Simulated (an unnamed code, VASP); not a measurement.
# Pt (Pt(111) film of 3 layers) in two plane-wave programs, part 2 of 2

Wanted: the spread between two codes on one cell, functional and k mesh. The cell is taken from a series of runs on this material, whose earlier steps may have relaxed, scaled, displaced or heated it; both programs get it as it stands.

VASP 6.6.1 and the unnamed code.

So far: The starting structure; the unnamed code: zone-centre phonons, PBE.

### Step 3. VASP: zone-centre phonons, PBE

Level of this step: PBE; plane waves and PAW (Pt) (VASP).

The same cell, functional, mesh and smearing now go to VASP, with its own data sets.

Lines of VASP's logs that name or quote its potential files are left out.

Contents of INCAR:

```
SYSTEM = Pt
PREC = Accurate
ENCUT = 500
EDIFF = 1E-08
NELM = 120
ISMEAR = 1
SIGMA = 0.2
LREAL = .FALSE.
ALGO = Normal
GGA = PE
NBANDS = 21
LASPH = .TRUE.
LORBIT = 11
LWAVE = .FALSE.
LCHARG = .FALSE.
ISIF = 2
IBRION = 8
GGA_COMPAT = .FALSE.
NELMDL = -8
KPAR = 2
```

Contents of POSCAR:

```
Pt
1.0
    2.7034446818      0.0000000000      0.0000000000
   -1.3517223409      2.3412517722      0.0000000000
    0.0000000000      0.0000000000     32.8528545601
Pt
3
Direct
    0.0000000001      0.0000000000      0.1627956174
    0.3333333334      0.6666666667      0.2363026016
    0.6666666667      0.3333333334      0.3098095857
```

Contents of KPOINTS:

```
Automatic mesh
0
Gamma
6 6 1
0 0 0
```

Potentials, in the order of the species: Pt (PBE family, release 64).

Launch:

```
$ mpirun -np 2 vasp_std
```

Numbers of over 12 decimals in the logs are rounded to 6 here.

Log:

```text
[banner, memory and clock lines left out]
running    2 mpi-ranks, on    1 nodes
 distrk:  each k-point on    1 cores,    2 groups
 distr:  one band on    1 cores,    1 groups

 POSCAR found type information on POSCAR Pt
 POSCAR found :  1 types and       3 ions
 LDA part: xc-table for (Slater+PW92), standard interpolation
 POSCAR, INCAR and KPOINTS ok, starting setup
 FFT: planning ... GRIDC
 FFT: planning ... GRID_SOFT
 FFT: planning ... GRID
 WAVECAR not read
 entering main loop
       N       E                     dE             d eps       ncg     rms          rms(c)
DAV:   1     0.202995413730E+03    0.20300E+03   -0.11582E+04   294   0.109E+03
DAV:   2    -0.700497279785E+01   -0.21000E+03   -0.19825E+03   426   0.220E+02
DAV:   3    -0.180761042499E+02   -0.11071E+02   -0.10282E+02   344   0.535E+01
DAV:   4    -0.183468996205E+02   -0.27080E+00   -0.26402E+00   408   0.809E+00
DAV:   5    -0.183532646499E+02   -0.63650E-02   -0.62994E-02   369   0.116E+00
DAV:   6    -0.183535100907E+02   -0.24544E-03   -0.24526E-03   414   0.196E-01
DAV:   7    -0.183535157968E+02   -0.57061E-05   -0.57056E-05   410   0.276E-02
DAV:   8    -0.183535161346E+02   -0.33785E-06   -0.33789E-06   383   0.552E-03    0.182E+01
DAV:   9    -0.174093444980E+02    0.94417E+00   -0.35793E+00   319   0.140E+01    0.110E+01
DAV:  10    -0.188860471779E+02   -0.14767E+01   -0.77081E+00   319   0.245E+01    0.125E+01
DAV:  11    -0.172667635531E+02    0.16193E+01   -0.59939E+00   309   0.214E+01    0.261E+00
DAV:  12    -0.172131600072E+02    0.53604E-01   -0.20129E-01   335   0.387E+00    0.894E-01
DAV:  13    -0.171966536638E+02    0.16506E-01   -0.42970E-02   330   0.224E+00    0.482E-01
DAV:  14    -0.171958036240E+02    0.85004E-03   -0.49200E-03   387   0.519E-01    0.348E-01
[...]
DAV:  26    -0.171946771089E+02   -0.80914E-06   -0.23854E-08   227   0.384E-04    0.522E-04
DAV:  27    -0.171946773494E+02   -0.24048E-06   -0.37776E-09   225   0.459E-04    0.155E-04
DAV:  28    -0.171946775900E+02   -0.24059E-06   -0.64758E-09   203   0.438E-04    0.190E-04
DAV:  29    -0.171946776891E+02   -0.99132E-07   -0.13052E-09   215   0.252E-04    0.479E-05
DAV:  30    -0.171946777624E+02   -0.73244E-07   -0.68931E-10   210   0.977E-05    0.260E-05
DAV:  31    -0.171946778005E+02   -0.38147E-07   -0.32322E-10   210   0.652E-05    0.177E-05
DAV:  32    -0.171946778191E+02   -0.18527E-07   -0.70543E-11   202   0.371E-05    0.142E-05
DAV:  33    -0.171946778278E+02   -0.87325E-08   -0.11944E-11   187   0.396E-05
   1 F= -.17194678E+02 E0= -.17191273E+02  d E =-.102153E-01
 Linear response reoptimize wavefunctions to high precision
DAV:   1    -0.171946778288E+02   -0.99635E-09    0.54092E-11   202   0.141E-05
DAV:   2    -0.171946778289E+02   -0.90949E-10    0.45124E-11   192   0.575E-06
 Linear response DOF=           4
 Linear response progress:
  Degree of freedom:   1/  4
       N       E                     dE             d eps       ncg     rms          rms(c)
RMM:   1    -0.225036235720E+00   -0.22504E+00   -0.21790E-01  1352   0.304E+00
RMM:   2    -0.224760011872E+00    0.27622E-03   -0.32970E-03  1267   0.378E-01    0.118E-01
RMM:   3    -0.223926559386E+00    0.83345E-03   -0.27022E-04  1292   0.104E-01    0.643E-02
RMM:   4    -0.223896798939E+00    0.29760E-04   -0.47864E-04  1398   0.115E-01    0.304E-01
RMM:   5    -0.223275849771E+00    0.62095E-03   -0.81567E-05  1381   0.467E-02    0.175E-02
RMM:   6    -0.223214152389E+00    0.61697E-04   -0.39399E-06  1379   0.121E-02    0.957E-03
RMM:   7    -0.223125207089E+00    0.88945E-04   -0.29445E-06  1381   0.998E-03    0.113E-02
RMM:   8    -0.223094690638E+00    0.30516E-04   -0.14595E-06  1384   0.699E-03    0.147E-03
RMM:   9    -0.223086510092E+00    0.81805E-05    0.79057E-08  1399   0.119E-03    0.223E-03
RMM:  10    -0.223084157758E+00    0.23523E-05   -0.15357E-07  1395   0.458E-04    0.323E-04
RMM:  11    -0.223082738986E+00    0.14188E-05   -0.45908E-08  1417   0.137E-04    0.304E-04
RMM:  12    -0.223082385230E+00    0.35376E-06   -0.10557E-08  1428   0.570E-05    0.179E-05
RMM:  13    -0.223082440921E+00   -0.55691E-07   -0.15430E-08  1417   0.150E-05    0.432E-06
RMM:  14    -0.223082469470E+00   -0.28549E-07   -0.86987E-09  1419   0.660E-06    0.180E-06
RMM:  15    -0.223082468716E+00    0.75385E-09   -0.24672E-09  1222   0.358E-06    0.127E-06
 first order change of Fermi-energy   0.72504E-03
 force on displaced ion       1 direction 1 :  -0.476  -0.001   0.004
 Linear response progress:
  Degree of freedom:   2/  4
       N       E                     dE             d eps       ncg     rms          rms(c)
RMM:   1    -0.334717975037E+00   -0.33472E+00   -0.24713E-01   486   0.325E+00
RMM:   2    -0.332923383556E+00    0.17946E-02   -0.44235E-03   456   0.436E-01    0.239E-01
RMM:   3    -0.347989745880E+00   -0.15066E-01   -0.25163E-03   490   0.262E-01    0.157E+00
RMM:   4    -0.333621679989E+00    0.14368E-01   -0.98434E-04   489   0.159E-01    0.405E-01
RMM:   5    -0.333901510581E+00   -0.27983E-03   -0.71952E-04   484   0.142E-01    0.387E-01
RMM:   6    -0.333340845931E+00    0.56066E-03   -0.58099E-04   486   0.131E-01    0.140E-01
RMM:   7    -0.333194145867E+00    0.14670E-03   -0.33916E-05   488   0.318E-02    0.125E-02
RMM:   8    -0.333132866749E+00    0.61279E-04   -0.12316E-06   490   0.626E-03    0.158E-02
RMM:   9    -0.333095793016E+00    0.37074E-04   -0.64467E-07   485   0.442E-03    0.329E-03
RMM:  10    -0.333090704059E+00    0.50890E-05   -0.32493E-08   497   0.983E-04    0.585E-04
RMM:  11    -0.333089061052E+00    0.16430E-05   -0.40104E-09   491   0.275E-04    0.111E-04
RMM:  12    -0.333088229295E+00    0.83176E-06   -0.73156E-09   500   0.110E-04    0.303E-05
RMM:  13    -0.333088410706E+00   -0.18141E-06   -0.23143E-10   506   0.447E-05    0.684E-05
RMM:  14    -0.333088686178E+00   -0.27547E-06   -0.11513E-08   513   0.696E-05    0.120E-05
RMM:  15    -0.333088782931E+00   -0.96753E-07   -0.22357E-09   508   0.369E-05    0.234E-05
RMM:  16    -0.333088941364E+00   -0.15843E-06   -0.16479E-09   529   0.644E-05    0.445E-06
RMM:  17    -0.333088942508E+00   -0.11446E-08   -0.75579E-09   464   0.912E-06    0.592E-06
 first order change of Fermi-energy   0.35252E+00
 force on displaced ion       1 direction 3 :   0.000  -0.000  -4.499
 Linear response progress:
  Degree of freedom:   3/  4
       N       E                     dE             d eps       ncg     rms          rms(c)
RMM:   1    -0.228054523787E+00   -0.22805E+00   -0.22707E-01   933   0.290E+00
RMM:   2    -0.226363782317E+00    0.16907E-02   -0.30479E-03   820   0.345E-01    0.123E-01
RMM:   3    -0.225523122906E+00    0.84066E-03   -0.43226E-04   835   0.113E-01    0.632E-02
RMM:   4    -0.224987911286E+00    0.53521E-03   -0.51879E-04   883   0.111E-01    0.181E-02
RMM:   5    -0.224935353470E+00    0.52558E-04   -0.13266E-05   897   0.235E-02    0.184E-02
RMM:   6    -0.224837730810E+00    0.97623E-04   -0.62918E-06   883   0.145E-02    0.470E-03
RMM:   7    -0.224802504208E+00    0.35227E-04    0.35450E-07   893   0.559E-03    0.525E-04
RMM:   8    -0.224796846211E+00    0.56580E-05   -0.17588E-07   911   0.115E-03    0.355E-04
RMM:   9    -0.224792255885E+00    0.45903E-05    0.10598E-06   888   0.467E-04    0.562E-05
RMM:  10    -0.224791829740E+00    0.42615E-06    0.24133E-07   915   0.106E-04    0.196E-05
RMM:  11    -0.224791818741E+00    0.10999E-07    0.52579E-09   899   0.302E-05    0.517E-06
RMM:  12    -0.224791818144E+00    0.59738E-09    0.58156E-08   924   0.135E-05    0.255E-06
 first order change of Fermi-energy   0.65870E-03
 force on displaced ion       2 direction 1 :  -1.641   0.000   0.000
 Linear response progress:
  Degree of freedom:   4/  4
       N       E                     dE             d eps       ncg     rms          rms(c)
RMM:   1    -0.335255950273E+00   -0.33526E+00   -0.24401E-01   535   0.311E+00
RMM:   2    -0.328871464928E+00    0.63845E-02   -0.38420E-03   455   0.390E-01    0.208E-01
RMM:   3    -0.352760114089E+00   -0.23889E-01   -0.40436E-03   493   0.302E-01    0.199E+00
RMM:   4    -0.334766854953E+00    0.17993E-01   -0.61451E-04   470   0.124E-01    0.103E+00
RMM:   5    -0.328979246050E+00    0.57876E-02   -0.51636E-04   502   0.108E-01    0.159E-01
RMM:   6    -0.328942473530E+00    0.36773E-04   -0.15218E-04   491   0.649E-02    0.818E-02
RMM:   7    -0.328881528491E+00    0.60945E-04   -0.51689E-05   487   0.387E-02    0.208E-02
RMM:   8    -0.328849548964E+00    0.31980E-04   -0.19449E-06   488   0.750E-03    0.812E-03
RMM:   9    -0.328839109517E+00    0.10439E-04   -0.99627E-08   489   0.196E-03    0.249E-03
RMM:  10    -0.328835604365E+00    0.35052E-05   -0.14326E-08   499   0.650E-04    0.227E-04
RMM:  11    -0.328835050456E+00    0.55391E-06   -0.13828E-08   500   0.205E-04    0.102E-04
RMM:  12    -0.328834573975E+00    0.47648E-06   -0.20435E-08   505   0.948E-05    0.397E-05
RMM:  13    -0.328834333373E+00    0.24060E-06   -0.63196E-08   510   0.989E-05    0.524E-05
RMM:  14    -0.328834245699E+00    0.87675E-07   -0.15205E-09   530   0.149E-04    0.868E-05
RMM:  15    -0.328834319198E+00   -0.73499E-07   -0.51213E-08   523   0.881E-05    0.981E-06
RMM:  16    -0.328834398022E+00   -0.78825E-07   -0.49357E-08   511   0.348E-05    0.419E-06
RMM:  17    -0.328834387690E+00    0.10332E-07   -0.86601E-09   467   0.114E-05    0.366E-06
RMM:  18    -0.328834377053E+00    0.10637E-07   -0.35379E-10   456   0.197E-05    0.215E-06
RMM:  19    -0.328834378603E+00   -0.15499E-08   -0.13880E-08   427   0.830E-06    0.488E-07
 first order change of Fermi-energy   0.12274E-02
 force on displaced ion       2 direction 3 :   0.000  -0.000  -8.626
 Linear response finished
```

Hardware: 2 MPI ranks of AMD EPYC 7R43 (Zen 3), shared host.

Parts of OUTCAR (step 3):

```text
ion  position               nearest neighbor table
   1  0.000  0.000  0.163-   2 2.88   2 2.88   2 2.88
   2  0.333  0.667  0.236-   3 2.88   3 2.88   3 2.88   1 2.88   1 2.88   1 2.88
   3  0.667  0.333  0.310-   2 2.88   2 2.88   2 2.88

  LATTYP: Found a hexagonal cell.
 ALAT       =     2.7034446818
 C/A-ratio  =    12.1522200107

 Subroutine GETGRP returns: Found 12 space group operations
 (whereof  6 operations were pure point group operations)

The static configuration has the point symmetry C_3v.
 The point group associated with its full space group is D_3d.

 Found      7 irreducible k-points:

   k-points           NKPTS =      7   k-points in BZ     NKDIM =      7   number of bands    NBANDS=     21

   dimension x,y,z NGX =    20 NGY =   20 NGZ =  240
   dimension x,y,z NGXF=    40 NGYF=   40 NGZF=  480

   ENCUT  =  500.0 eV  36.75 Ry    6.06 a.u.   4.93  4.93 59.90*2*pi/ulx,y,z

   NELECT =      30.0000    total number of electrons

 k-points in reciprocal lattice and weights: Automatic mesh
   0.00000000  0.00000000  0.00000000       0.028
   0.16666667  0.00000000  0.00000000       0.167
   0.33333333 -0.00000000  0.00000000       0.167
   0.50000000  0.00000000  0.00000000       0.083
   0.16666667  0.16666667  0.00000000       0.167
   0.33333333  0.16666667  0.00000000       0.333
   0.33333333  0.33333333  0.00000000       0.056

 average (electrostatic) potential at core
       1 -75.8207       2 -76.2311       3 -75.8207

  Total        0.3792312      0.3792312     -1.1842178      0.0000000      0.0000000      0.0000000
  in kB        2.9219711      2.9219711     -9.1243817      0.0000000      0.0000000      0.0000000
  external PRESSURE =      -1.0934799 kB  Pullay stress =       0.0000000 kB

  energy-cutoff  :      500.00
  volume of cell :      207.94
      direct lattice vectors                 reciprocal lattice vectors
     2.703444682  0.000000000  0.000000000     0.369898451  0.213560970  0.000000000
    -1.351722341  2.341251772  0.000000000     0.000000000  0.427121940  0.000000000
     0.000000000  0.000000000 32.852854560     0.000000000  0.000000000  0.030438755

 POSITION                                       TOTAL-FORCE (eV/Angst)
 -----------------------------------------------------------------------------------
      0.00000      0.00000      5.34830        -0.000000     -0.000000      0.237605
      0.00000      1.56083      7.76322         0.000000      0.000000      0.000000
      1.35172      0.78042     10.17813        -0.000000      0.000000     -0.237605
 -----------------------------------------------------------------------------------
    total drift:                               -0.000000     -0.000000      0.000051

 Eigenvectors and eigenvalues of the dynamical matrix
 ----------------------------------------------------

   1 f  =    4.026276 THz    25.297836 2PiTHz  134.302102 cm-1    16.651331 meV
             X         Y         Z           dx          dy          dz
      0.000000  0.000000  5.348301    -0.000000    0.000000    0.408244
      0.000000  1.560835  7.763215     0.000000   -0.000000   -0.816501
      1.351722  0.780417 10.178129    -0.000000    0.000000    0.408244

   2 f  =    2.422737 THz    15.222503 2PiTHz   80.813795 cm-1    10.019629 meV
             X         Y         Z           dx          dy          dz
      0.000000  0.000000  5.348301    -0.000000    0.000000    0.707107
      0.000000  1.560835  7.763215     0.000000   -0.000000   -0.000000
      1.351722  0.780417 10.178129    -0.000000    0.000000   -0.707107

   3 f  =    1.754378 THz    11.023081 2PiTHz   58.519743 cm-1     7.255520 meV
             X         Y         Z           dx          dy          dz
      0.000000  0.000000  5.348301    -0.000007    0.407393   -0.000000
      0.000000  1.560835  7.763215     0.000015   -0.817351   -0.000000
      1.351722  0.780417 10.178129    -0.000007    0.407393    0.000000

   4 f  =    1.754378 THz    11.023081 2PiTHz   58.519743 cm-1     7.255520 meV
             X         Y         Z           dx          dy          dz
      0.000000  0.000000  5.348301     0.407393    0.000007   -0.000000
      0.000000  1.560835  7.763215    -0.817351   -0.000015   -0.000000
      1.351722  0.780417 10.178129     0.407393    0.000007   -0.000000

   5 f  =    0.413171 THz     2.596033 2PiTHz   13.781917 cm-1     1.708739 meV
             X         Y         Z           dx          dy          dz
      0.000000  0.000000  5.348301     0.000016   -0.707107   -0.000000
      0.000000  1.560835  7.763215     0.000000   -0.000000    0.000000
      1.351722  0.780417 10.178129    -0.000016    0.707107    0.000000

   6 f  =    0.413171 THz     2.596033 2PiTHz   13.781917 cm-1     1.708739 meV
             X         Y         Z           dx          dy          dz
      0.000000  0.000000  5.348301     0.707107    0.000016    0.000000
      0.000000  1.560835  7.763215    -0.000000    0.000000    0.000000
      1.351722  0.780417 10.178129    -0.707107   -0.000016    0.000000

   7 f/i=    0.000032 THz     0.000201 2PiTHz    0.001069 cm-1     0.000132 meV
             X         Y         Z           dx          dy          dz
      0.000000  0.000000  5.348301     0.000000   -0.000000   -0.577354
      0.000000  1.560835  7.763215     0.000000   -0.000000   -0.577344
      1.351722  0.780417 10.178129     0.000000   -0.000000   -0.577354

   8 f/i=    0.002598 THz     0.016323 2PiTHz    0.086655 cm-1     0.010744 meV
             X         Y         Z           dx          dy          dz
      0.000000  0.000000  5.348301     0.567489   -0.109485    0.000000
      0.000000  1.560835  7.763215     0.565708   -0.109142    0.000000
      1.351722  0.780417 10.178129     0.567489   -0.109485    0.000000

   9 f/i=    0.002598 THz     0.016323 2PiTHz    0.086655 cm-1     0.010744 meV
             X         Y         Z           dx          dy          dz
      0.000000  0.000000  5.348301     0.109485    0.567489    0.000000
      0.000000  1.560835  7.763215     0.109142    0.565708    0.000000
      1.351722  0.780417 10.178129     0.109485    0.567489    0.000000

 ELASTIC MODULI CONTR FROM IONIC RELAXATION (kBar)
 Direction    XX          YY          ZZ          XY          YZ          ZX
 --------------------------------------------------------------------------------
 XX        -209.1707    -76.7193   -250.2547     -0.0000     35.2403      0.0000
 YY         -76.7193   -209.1707   -250.2547      0.0000    -35.2403     -0.0000
 ZZ        -250.2547   -250.2547   -438.1225      0.0000      0.0000     -0.0000
 XY          -0.0000      0.0000      0.0000    -66.2257      0.0000    128.9733
 YZ          35.2403    -35.2403      0.0000      0.0000    -18.7522     -0.0000
 ZX           0.0000     -0.0000     -0.0000    128.9733     -0.0000   -251.1732
 --------------------------------------------------------------------------------
```

### Step 4. Differences

Known differences besides the potentials themselves: the unnamed code cuts the interaction across the vacuum, VASP repeats the sheet without a dipole correction; VASP's run holds the zone centre alone; the data sets hold 54 valence electrons in the unnamed code (on its default PAW (the set named soft_2) files) and 30 in VASP; the cutoff is 420 eV in the unnamed code and 500 eV in VASP. Total energies have different zeros and are not compared.

The two programs side by side:

| quantity | unnamed code | VASP | difference |
| --- | --- | --- | --- |
| optical mode 1 to 2 (cm⁻¹) | 13.7 | 13.8 | -0.1 |
| optical mode 3 to 4 (cm⁻¹) | 58.4 | 58.5 | -0.24 % |
| optical mode 5 (cm⁻¹) | 80.8 | 80.8 | +0.01 % |
| optical mode 6 (cm⁻¹) | 134.2 | 134.3 | -0.11 % |

Modes are paired by rising frequency, not by their patterns, so a pair may set unlike modes beside each other; they are those without the splitting of longitudinal modes. Where the cell holds vacuum, a pressure given here is an average over it and none of the material.

### Step 5. What came out

- r.m.s. difference of the optical zone-centre modes, each program's sorted by frequency (zone-centre phonons, PBE): 0.11 cm⁻¹

The r.m.s. difference of the optical zone-centre modes, each program's sorted by frequency is 0.11 cm⁻¹ (zone-centre phonons, PBE). The data sets hold unlike numbers of valence electrons (54 in the unnamed code and 30 in VASP), so part of the differences may come from the potentials. How closely two codes agree says nothing of how well the functional describes the real material.

[Lines on the potential files, build, host, timing and source positions are cut from VASP's logs without a mark.]

[Logs are printed without paths, hosts, clocks, repeated set-up lines and the standing remarks that a program may print on its own settings, such as how far it seeks lower states.]

[Hosts, paths, dates, database ids (printed as entryN), source tags and the programs' standing remarks are cut or masked in the printed files.]

[VASP runs that did not converge can be left out without a line of their own.]
